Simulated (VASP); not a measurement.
Computed with r2SCAN meta-GGA, VASP's PBE PAW potentials (set 64) (plane waves; VASP).

The input files of a VASP run:

### INCAR
```
! general
SYSTEM  = SiRh
PREC    = Accurate
ENCUT   = 400
LREAL   = .FALSE.
LASPH   = .TRUE.

! electronic loop
EDIFF   = 1E-6
NELM    = 100
ALGO    = Normal   ! blocked Davidson
LMAXMIX = 4
LMIXTAU = .TRUE.

! smearing
ISMEAR  = 1   ! Methfessel-Paxton
SIGMA   = 0.1   ! width (eV)

! functional
METAGGA = R2SCAN

! ions
IBRION  = 2
NSW     = 60   ! most ionic steps
ISIF    = 3
EDIFFG  = -0.02

! output
LWAVE   = .FALSE.
LCHARG  = .FALSE.
```

File POSCAR:
```
SiRh
1.0
  5.5239177897   0.0000000000   0.0000000000
  0.0000000000   3.0645217144   0.0000000000
  0.0000000000   0.0000000000   6.3633452608
Si Rh
4 4
Cart
  1.0201300133   0.7661304286   2.8226060010
  4.5037877764   2.2983912858   3.5407392598
  1.7418288815   2.2983912858   6.0042786314
  3.7820889082   0.7661304286   0.3590666294
  0.0149256966   0.7661304286   5.0795597295
  5.5089920931   2.2983912858   1.2837855313
  2.7470331983   2.2983912858   1.8978870991
  2.7768845914   0.7661304286   4.4654581617
```

### KPOINTS
```
Regular mesh
0
G
  5 9 5
0 0 0
```

POTCAR, in this order: Si Rh_pv (PBE.64 set). Program: vasp_std.

What VASP printed:

File OUTCAR:
```
 ion  position               nearest neighbor table
   1  0.185  0.250  0.444-   8 2.41   6 2.41   6 2.41   5 2.47   7 2.49   7 2.49   2 2.65   2 2.65
  LATTYP: Found a simple orthorhombic cell.
 ALAT       =     3.0645217144
 B/A-ratio  =     1.8025383092
 C/A-ratio  =     2.0764562479
 Subroutine PRICEL returns:
 Original cell was already a primitive cell.
 Subroutine GETGRP returns: Found  8 space group operations
The static configuration has the point symmetry S_2 .
 The point group associated with its full space group is D_2h.
The dynamic configuration has the point symmetry S_2 .
 Subroutine INISYM returns: Found  8 space group operations
 Subroutine IBZKPT returns following result:
 Found     45 irreducible k-points:

 Following reciprocal coordinates:
            Coordinates               Weight
  0.000000  0.000000  0.000000      1.000000
  0.200000  0.000000  0.000000      2.000000
  0.400000  0.000000  0.000000      2.000000
  0.000000  0.111111  0.000000      2.000000
  0.200000  0.111111  0.000000      4.000000
  0.400000  0.111111  0.000000      4.000000
  0.000000  0.222222  0.000000      2.000000
  0.200000  0.222222  0.000000      4.000000
  0.400000  0.222222  0.000000      4.000000
  0.000000  0.333333  0.000000      2.000000
  0.200000  0.333333  0.000000      4.000000
  0.400000  0.333333  0.000000      4.000000
  0.000000  0.444444  0.000000      2.000000
  0.200000  0.444444  0.000000      4.000000
  0.400000  0.444444  0.000000      4.000000
  0.000000  0.000000  0.200000      2.000000
  0.200000  0.000000  0.200000      4.000000
  0.400000  0.000000  0.200000      4.000000
  0.000000  0.111111  0.200000      4.000000
  0.200000  0.111111  0.200000      8.000000
  0.400000  0.111111  0.200000      8.000000
  0.000000  0.222222  0.200000      4.000000
  0.200000  0.222222  0.200000      8.000000
  0.400000  0.222222  0.200000      8.000000
  0.000000  0.333333  0.200000      4.000000
  0.200000  0.333333  0.200000      8.000000
  0.400000  0.333333  0.200000      8.000000
  0.000000  0.444444  0.200000      4.000000
  0.200000  0.444444  0.200000      8.000000
  0.400000  0.444444  0.200000      8.000000
  0.000000  0.000000  0.400000      2.000000
  0.200000  0.000000  0.400000      4.000000
  0.400000  0.000000  0.400000      4.000000
  0.000000  0.111111  0.400000      4.000000
  0.200000  0.111111  0.400000      8.000000
  0.400000  0.111111  0.400000      8.000000
  0.000000  0.222222  0.400000      4.000000
  0.200000  0.222222  0.400000      8.000000
  0.400000  0.222222  0.400000      8.000000
  0.000000  0.333333  0.400000      4.000000
   k-points           NKPTS =     45   k-points in BZ     NKDIM =     45   number of bands    NBANDS=     45
   number of dos      NEDOS =    301   number of ions     NIONS =      8
   total plane-waves  NPLWV =  30240
   dimension x,y,z NGX =    36 NGY =   20 NGZ =   42
   dimension x,y,z NGXF=    72 NGYF=   40 NGZF=   84
   ions per type =               4   4
   PREC   = accura    normal or accurate (medium, high low for compatibility)
   ISTART =      0    job   : 0-new  1-cont  2-samecut
   ICHARG =      2    charge: 1-file 2-atom 10-const
   ISPIN  =      1    spin polarized calculation?
   LNONCOLLINEAR =      F non collinear calculations
   LSORBIT =      F    spin-orbit coupling
   INIWAV =      1    electr: 0-lowe 1-rand  2-diag
   ENCUT  =  400.0 eV  29.40 Ry    5.42 a.u.   9.01  5.00 10.38*2*pi/ulx,y,z
   NELM   =    100;   NELMIN=  2; NELMDL= -5     # of ELM steps
   EDIFF  = 0.1E-05   stopping-criterion for ELM
   LREAL  =      F    real-space projection
...
```

**OSZICAR**
```
       N       E                     dE             d eps       ncg     rms          rms(c)
DAV:   1     0.629418457847E+03    0.62942E+03   -0.39699E+04  4578   0.149E+03
DAV:   2    -0.122619393114E+03   -0.75204E+03   -0.72985E+03  4324   0.466E+02
DAV:   3    -0.159118995335E+03   -0.36500E+02   -0.35695E+02  4851   0.981E+01
DAV:   4    -0.159849557839E+03   -0.73056E+00   -0.72846E+00  4735   0.133E+01
DAV:   5    -0.159860702889E+03   -0.11145E-01   -0.11144E-01  5022   0.173E+00    0.314E+01
DAV:   6    -0.144827257742E+03    0.15033E+02   -0.33762E+01  4325   0.433E+01    0.784E+00
DAV:   7    -0.138271445669E+03    0.65558E+01   -0.48433E+00  4330   0.163E+01    0.666E+00
DAV:   8    -0.137953937384E+03    0.31751E+00   -0.76608E-01  4430   0.392E+00    0.223E+00
DAV:   9    -0.138285809783E+03   -0.33187E+00   -0.32300E-01  4400   0.260E+00    0.367E-01
DAV:  10    -0.138360719529E+03   -0.74910E-01   -0.74050E-02  4400   0.144E+00    0.167E-01
DAV:  11    -0.138370750628E+03   -0.10031E-01   -0.99220E-03  4471   0.499E-01    0.115E-01
DAV:  12    -0.138370521344E+03    0.22928E-03   -0.18703E-03  4440   0.278E-01    0.487E-02
DAV:  13    -0.138370949424E+03   -0.42808E-03   -0.28193E-03  4385   0.324E-01    0.279E-02
DAV:  14    -0.138371675336E+03   -0.72591E-03   -0.49081E-04  4435   0.164E-01    0.130E-02
DAV:  15    -0.138371696352E+03   -0.21016E-04   -0.78341E-05  4440   0.599E-02    0.710E-03
DAV:  16    -0.138371726210E+03   -0.29859E-04   -0.29476E-05  4455   0.454E-02    0.340E-03
DAV:  17    -0.138371727092E+03   -0.88117E-06   -0.61504E-06  4050   0.190E-02
   1 F= -.13837173E+03 E0= -.13837172E+03  d E =-.138372E+03
       N       E                     dE             d eps       ncg     rms          rms(c)
DAV:   1    -0.140322260193E+03   -0.19505E+01   -0.31930E+01  4180   0.459E+01    0.105E+01
DAV:   2    -0.138693463307E+03    0.16288E+01   -0.16109E+01  4213   0.265E+01    0.405E+00
DAV:   3    -0.138341416086E+03    0.35205E+00   -0.12892E+00  4198   0.721E+00    0.144E+00
DAV:   4    -0.138340980769E+03    0.43532E-03   -0.13831E-01  4310   0.140E+00    0.694E-01
DAV:   5    -0.138339361830E+03    0.16189E-02   -0.19898E-02  4265   0.102E+00    0.253E-01
DAV:   6    -0.138340691796E+03   -0.13300E-02   -0.15346E-02  4396   0.636E-01    0.125E-01
DAV:   7    -0.138344272013E+03   -0.35802E-02   -0.34770E-03  4325   0.338E-01    0.549E-02
DAV:   8    -0.138344461883E+03   -0.18987E-03   -0.38591E-04  4402   0.114E-01    0.158E-02
DAV:   9    -0.138344466217E+03   -0.43336E-05   -0.21761E-04  4320   0.889E-02    0.901E-03
DAV:  10    -0.138344533358E+03   -0.67142E-04   -0.52767E-05  4340   0.493E-02    0.507E-03
DAV:  11    -0.138344534081E+03   -0.72291E-06   -0.53310E-06  4002   0.167E-02
   2 F= -.13834453E+03 E0= -.13834459E+03  d E =0.271930E-01
       N       E                     dE             d eps       ncg     rms          rms(c)
DAV:   1    -0.139180015567E+03   -0.83548E+00   -0.13094E+01  4215   0.290E+01    0.744E+00
DAV:   2    -0.138494178787E+03    0.68584E+00   -0.58725E+00  4225   0.162E+01    0.251E+00
DAV:   3    -0.138385046492E+03    0.10913E+00   -0.41525E-01  4205   0.426E+00    0.732E-01
DAV:   4    -0.138379413200E+03    0.56333E-02   -0.59429E-02  4290   0.891E-01    0.262E-01
DAV:   5    -0.138382263888E+03   -0.28507E-02   -0.90318E-03  4245   0.612E-01    0.174E-01
DAV:   6    -0.138380917136E+03    0.13468E-02   -0.64999E-03  4358   0.415E-01    0.983E-02
DAV:   7    -0.138383501897E+03   -0.25848E-02   -0.28160E-03  4265   0.302E-01    0.252E-02
DAV:   8    -0.138383764164E+03   -0.26227E-03   -0.37623E-04  4290   0.118E-01    0.117E-02
DAV:   9    -0.138383820185E+03   -0.56021E-04   -0.65152E-05  4310   0.493E-02    0.538E-03
DAV:  10    -0.138383821286E+03   -0.11014E-05   -0.83938E-06  4073   0.185E-02    0.201E-03
DAV:  11    -0.138383821586E+03   -0.29993E-06   -0.43240E-06  3913   0.154E-02
   3 F= -.13838382E+03 E0= -.13838384E+03  d E =-.120945E-01
       N       E                     dE             d eps       ncg     rms          rms(c)
DAV:   1    -0.138379924331E+03    0.38970E-02   -0.60664E-01  4782   0.927E+00    0.235E-01
DAV:   2    -0.138385548489E+03   -0.56242E-02   -0.58603E-02  4085   0.185E+00    0.131E-01
DAV:   3    -0.138385294296E+03    0.25419E-03   -0.16888E-03  4822   0.233E-01    0.602E-02
DAV:   4    -0.138385231951E+03    0.62345E-04   -0.62542E-04  4361   0.134E-01    0.179E-02
DAV:   5    -0.138385327255E+03   -0.95304E-04   -0.15545E-04  4335   0.697E-02    0.117E-02
DAV:   6    -0.138385329219E+03   -0.19642E-05   -0.67889E-06  4375   0.156E-02    0.692E-03
DAV:   7    -0.138385329882E+03   -0.66353E-06   -0.47060E-06  3888   0.123E-02
   4 F= -.13838533E+03 E0= -.13838536E+03  d E =-.150830E-02
       N       E                     dE             d eps       ncg     rms          rms(c)
DAV:   1    -0.138384883313E+03    0.44591E-03   -0.58846E-02  4782   0.289E+00    0.730E-02
DAV:   2    -0.138385434093E+03   -0.55078E-03   -0.56969E-03  4135   0.578E-01    0.408E-02
DAV:   3    -0.138385410716E+03    0.23377E-04   -0.16762E-04  4778   0.733E-02    0.188E-02
DAV:   4    -0.138385404911E+03    0.58041E-05   -0.63984E-05  4371   0.423E-02    0.550E-03
DAV:   5    -0.138385414290E+03   -0.93789E-05   -0.16465E-05  3960   0.222E-02    0.367E-03
DAV:   6    -0.138385414428E+03   -0.13785E-06   -0.60352E-07  2320   0.517E-03
   5 F= -.13838541E+03 E0= -.13838545E+03  d E =-.159284E-02
       N       E                     dE             d eps       ncg     rms          rms(c)
DAV:   1    -0.138385411070E+03    0.32204E-05   -0.41683E-04  4774   0.242E-01    0.623E-03
DAV:   2    -0.138385414808E+03   -0.37383E-05   -0.40257E-05  4165   0.486E-02    0.352E-03
DAV:   3    -0.138385414589E+03    0.21976E-06   -0.13032E-06  2526   0.683E-03
   6 F= -.13838541E+03 E0= -.13838545E+03  d E =-.159300E-02
       N       E                     dE             d eps       ncg     rms          rms(c)
DAV:   1    -0.138385505437E+03   -0.90628E-04   -0.34687E-02  4526   0.208E+00    0.117E-01
DAV:   2    -0.138385555188E+03   -0.49752E-04   -0.37220E-03  4150   0.473E-01    0.528E-02
DAV:   3    -0.138385517111E+03    0.38078E-04   -0.11918E-04  4707   0.728E-02    0.272E-02
DAV:   4    -0.138385498546E+03    0.18565E-04   -0.68800E-05  4578   0.451E-02    0.513E-03
DAV:   5    -0.138385500629E+03   -0.20835E-05   -0.77371E-06  4132   0.169E-02    0.363E-03
DAV:   6    -0.138385500814E+03   -0.18497E-06   -0.14652E-06  2428   0.776E-03
   7 F= -.13838550E+03 E0= -.13838553E+03  d E =-.862257E-04
```

OUTCAR:
```
------------------------ aborting loop because EDIFF is reached ----------------------------------------
  FORCE on cell =-STRESS in cart. coord.  units (eV):
  Direction    XX          YY          ZZ          XY          YZ          ZX
  --------------------------------------------------------------------------------------
  Total       -0.0102875      0.0058599     -0.0380281      0.0000000      0.0000000      0.0000000
  in kB       -0.1511003      0.0860693     -0.5585496      0.0000000      0.0000000      0.0000000
  external PRESSURE =      -0.2078602 kB  Pullay stress =       0.0000000 kB
  volume of cell :      109.08
      direct lattice vectors                 reciprocal lattice vectors
     5.540869816 -0.000000000  0.000000000     0.180477079 -0.000000000  0.000000000
     0.000000000  3.081681308  0.000000000     0.000000000  0.324498188  0.000000000
     0.000000000  0.000000000  6.388340002     0.000000000  0.000000000  0.156535187
 POSITION                                       TOTAL-FORCE (eV/Angst)
 -----------------------------------------------------------------------------------
      1.01765      0.77042      2.83422        -0.000546      0.000000     -0.006134
      4.52322      2.31126      3.55412         0.000546     -0.000000      0.006134
      1.75278      2.31126      6.02839         0.000546     -0.000000     -0.006134
      3.78809      0.77042      0.35995        -0.000546      0.000000      0.006134
      0.01195      0.77042      5.09373        -0.010446      0.000000      0.004329
      5.52892      2.31126      1.29461         0.010446     -0.000000     -0.004329
      2.75848      2.31126      1.89956         0.010446     -0.000000      0.004329
      2.78239      0.77042      4.48878        -0.010446      0.000000     -0.004329
 -----------------------------------------------------------------------------------
    total drift:                                0.000000      0.000000     -0.000000
  FREE ENERGIE OF THE ION-ELECTRON SYSTEM (eV)
  ---------------------------------------------------
  free  energy   TOTEN  =      -138.3855008143 eV

  energy  without entropy=     -138.3855905481  energy(sigma->0) =     -138.38553073

 reached required accuracy - stopping structural energy minimisation
```
(Selected blocks of OUTCAR.)

**CONTCAR**
```
SiRh
   1.00000000000000
     5.5408698163372527   -0.0000000000000000    0.0000000000000000
     0.0000000000000000    3.0816813075546308    0.0000000000000000
     0.0000000000000000    0.0000000000000000    6.3883400022465420
  Si              Rh
     4     4
Direct
     0.1836632013490928    0.2500000000000000    0.4436554263889998
     0.8163367986509071    0.7500000000000000    0.5563445736110002
     0.3163367986509071    0.7500000000000000    0.9436554263889998
     0.6836632013490929    0.2500000000000000    0.0563445736110002
     0.0021572483815020    0.2500000000000000    0.7973486589970824
     0.9978427516184979    0.7500000000000000    0.2026513410029176
     0.4978427516184981    0.7500000000000000    0.2973486589970823
     0.5021572483815021    0.2500000000000000    0.7026513410029176
```

The structure comes from a computed database's SiRh entry (Pnma); how it stands against other phases isn't given here. This run relaxes it. Symmetry was kept, so distortions that lower it aren't found. The start is the result of an earlier pass.
